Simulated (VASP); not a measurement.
A convergence study with VASP on Sn (beta): a few settings are varied, all else stays as given below, so the limit is that of these other settings. The cell's lengths are 1 % over those of the tabulated start and one atom is moved, so it is off equilibrium.

```
CELL_PARAMETERS angstrom
     -2.94415     2.94415     1.60590
      2.94415    -2.94415     1.60590
      2.94415     2.94415    -1.60590
ATOMIC_POSITIONS crystal
  Sn 0.25000 0.75000 0.50000
  Sn 0.00000 0.01029 0.01029
```

These are PBE GGA, VASP's PBE PAW potentials (set 64) (plane waves; VASP 6.6.1) values and carry that method's errors. The last row used: 900 eV cut-off, 10×10×10 Γ-centred mesh, first-order Methfessel-Paxton smearing of 0.10 eV, potentials Sn.

Energies of different potentials or hybrids have different zeros.

```csv
setting,E (eV/atom),pressure (GPa),largest force (eV/Å),plane waves
"ENCUT = 520, POTCAR Sn_d",-3.7997,1.05,0.220,1516
"ENCUT = 700, POTCAR Sn_d",-3.7997,1.10,0.220,2375
"ENCUT = 900, POTCAR Sn_d",-3.7997,1.12,0.220,3456
"ENCUT = 300, POTCAR Sn",[?],1.05,0.222,673
"ENCUT = 400, POTCAR Sn",[?],1.05,0.222,1029
"ENCUT = 520, POTCAR Sn",-3.7896,1.05,0.222,1516
"ENCUT = 700, POTCAR Sn",-3.7896,1.05,0.222,2375
"ENCUT = 900, POTCAR Sn",-3.7896,1.05,0.222,3456
```

Complete the blanks.

- ENCUT = 400, POTCAR Sn, E (eV/atom): -3.7895
- ENCUT = 300, POTCAR Sn, E (eV/atom): -3.7894

Left out are rungs that failed or repeat a setting and relaxations that didn't move; long series are thinned to 24 rows.

The compound is Sn in the beta structure. The cell was not relaxed at this level, forces remain on its atoms.
